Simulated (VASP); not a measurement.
Consider the following.

```xyz
3
Lattice="0.0000 2.8282 2.8282 2.8282 0.0000 2.8282 2.8282 2.8282 0.0000" Properties=species:S:1:pos:R:3 pbc="T T T"
La     0.0000     0.0000     0.0000
H      4.2423     4.2423     4.2423
H      1.4141     1.4141     1.4141
```

The numbers are results of PBE GGA, VASP's PBE PAW potentials (set 64) (plane waves; VASP), not measurements. Numerical set-up: 400 eV cut-off, 9×9×9 Γ-centred mesh, first-order Methfessel-Paxton smearing of 0.10 eV, potentials La H.

Question: Predict the energy per atom (σ→0), band gap (on the k-mesh) with the smallest direct gap where there is one.

Answer: 
```
Property                                                     Value
------------------------  ----------------------------------------
band gap (on the k-mesh)  none (metal, semimetal or under 0.01 eV)
energy per atom (σ→0)                               -4.517 eV/atom
```

The absolute energy has meaning only against runs of the same code, potentials and settings.

The structure comes from a computed database's LaH2 entry (Fm-3m); how it stands against other phases isn't given here. The cell was not relaxed at this level. The electron count is odd and the run is not spin-polarised, which forces a metal.
